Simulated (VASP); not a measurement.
Here is a VASP 6.6.1 calculation.

File INCAR:

```
SYSTEM = Zr2CO2
PREC = Accurate ; ENCUT = 520
EDIFF = 1E-6 ; ISMEAR = 0
SIGMA = 0.02 ; LREAL = .FALSE.
LASPH = .TRUE. ; NELM = 100
ALGO = Fast ; ISIF = 2
LWAVE = .FALSE. ; LCHARG = .FALSE.
LDIPOL = .TRUE. ; IDIPOL = 3
DIPOL = 0.5 0.5 0.500 ; GGA = PE
IVDW = 12 ; NBANDS = 28
```

KPOINTS

```
regular mesh
0
G
  12 12 1
  0 0 0
```

File POSCAR:

```
Zr2CO2
1.0
    3.2592604032      0.0000000000      0.0000000000
   -1.6296302016      2.7672571635      0.0000000000
    0.0000000000      0.0000000000     34.0000000000
Zr C O
2 1 2
Direct
    0.3273041074      0.6546082148      0.5434400584
    0.6726958926      0.3453917852      0.4565599416
    0.0000000000      0.0000000000      0.5000000000
   -0.0111491294     -0.0222982589      0.5748595108
    0.0111491294      0.0222982589      0.4251404892
```

Potentials or basis: VASP PAW PBE potentials, release 64 (Zr_sv, C, O).

Command:

```sh
$ cat potpaw_PBE.64/Zr_sv/POTCAR potpaw_PBE.64/C/POTCAR potpaw_PBE.64/O/POTCAR > POTCAR
$ mpirun -np 1 vasp_std > vasp.out
```

Task: What does it give for the dispersion energy per atom?

Result: -0.212 eV.

Task: What does it give for the band gap on the k mesh?

Result: 0.44 eV, indirect (least direct gap 0.54 eV).

Forces in eV/Å, atoms in the order of the input:
```
Zr   0.000  0.001 -0.007
Zr   0.000 -0.001  0.007
C    0.000  0.000  0.000
O    0.000 -0.005  0.025
O    0.000  0.005 -0.025
```

Timing: the PBE+D3(BJ) single point behind this (5 atoms in its input) took 12 min of wall time on one MPI rank of Intel Xeon Platinum 8488C (Sapphire Rapids). The host was shared with other jobs, which can slow a run.
